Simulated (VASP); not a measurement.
A convergence study with VASP on WSe$_{2}$ (atoms displaced from the space group 194 structure): a few settings are varied, all else stays as given below, so the limit is that of these other settings. The cell's lengths are 1 % over those of the tabulated start and one atom is moved, so it is off equilibrium.

```
WSe2
1.0
    1.65640    -2.86897     0.00000
    1.65640     2.86897     0.00000
    0.00000     0.00000    13.08960
W Se
2 4
Direct
  0.33333   0.66667   0.25000
  0.66667   0.33333   0.75000
  0.33333   0.66667   0.87900
  0.66667   0.33333   0.37900
  0.66667   0.33333   0.12100
  0.35163   0.68496   0.62100
```

These are PBEsol GGA, VASP's PBE PAW potentials (set 64) (plane waves; VASP 6.6.1) values and carry that method's errors. The last row used: ADDGRID = .TRUE., 500 eV cut-off, 9×9×2 Γ-centred mesh, Gaussian smearing of 0.050 eV, potentials W_sv Se.

Unless said otherwise, spin-orbit coupling is left out, though it shifts the bands of the heavy elements here. Gaps are read on the run's mesh, which can miss a band edge.

```
setting                                         E (eV/atom)  pressure (GPa)  largest force (eV/Å)  gap on the mesh (eV)  plane waves
----------------------------------------------  -----------  --------------  --------------------  --------------------  -----------
ADDGRID = unset, ENCUT = 200, PREC = Low            -7.7405           -6.95                 0.651                 1.034          822
ADDGRID = unset, ENCUT = 200, PREC = Normal         -7.7401           -6.95                 0.650                 1.034          822
ADDGRID = .TRUE., ENCUT = 200, PREC = Normal        -7.7401           -6.95                 0.650                 1.034          822
ADDGRID = .TRUE., ENCUT = 200, PREC = Accurate      -7.7394           -6.97                 0.650                 1.034          822
ADDGRID = unset, ENCUT = 300, PREC = Low            -7.7471           -4.12                 0.660                 1.035         1489
ADDGRID = unset, ENCUT = 300, PREC = Normal         -7.7467           -4.12                 0.659                 1.035         1489
ADDGRID = .TRUE., ENCUT = 300, PREC = Normal        -7.7467           -4.12                 0.660                 1.035         1489
ADDGRID = .TRUE., ENCUT = 300, PREC = Accurate      -7.7467           -4.12                 0.660                 1.035         1489
ADDGRID = unset, ENCUT = 400, PREC = Low         (withheld)           -3.93            (withheld)                 1.035         2310
ADDGRID = unset, ENCUT = 400, PREC = Normal         -7.7473           -3.93                 0.661                 1.035         2310
ADDGRID = .TRUE., ENCUT = 400, PREC = Normal        -7.7473           -3.93                 0.661                 1.035         2310
ADDGRID = .TRUE., ENCUT = 400, PREC = Accurate      -7.7473           -3.93                 0.661                 1.035         2310
ADDGRID = unset, ENCUT = 500, PREC = Low         (withheld)      (withheld)            (withheld)                 1.035         3186
ADDGRID = unset, ENCUT = 500, PREC = Normal         -7.7476           -3.90                 0.661                 1.035         3186
ADDGRID = .TRUE., ENCUT = 500, PREC = Normal        -7.7476           -3.90                 0.661                 1.035         3186
ADDGRID = .TRUE., ENCUT = 500, PREC = Accurate      -7.7476           -3.90                 0.661                 1.035         3186
```

Question: Fill in the missing entries.

Answer: 
- ADDGRID = unset, ENCUT = 400, PREC = Low, E (eV/atom): -7.7477
- ADDGRID = unset, ENCUT = 400, PREC = Low, largest force (eV/Å): 0.662
- ADDGRID = unset, ENCUT = 500, PREC = Low, E (eV/atom): -7.7481
- ADDGRID = unset, ENCUT = 500, PREC = Low, pressure (GPa): -3.88
- ADDGRID = unset, ENCUT = 500, PREC = Low, largest force (eV/Å): 0.664

Left out are rungs that failed or repeat a setting and relaxations that didn't move; long series are thinned to 24 rows.

The compound is WSe2 in the 2H layered structure. The cell was not relaxed at this level, it is distorted from the ideal structure.
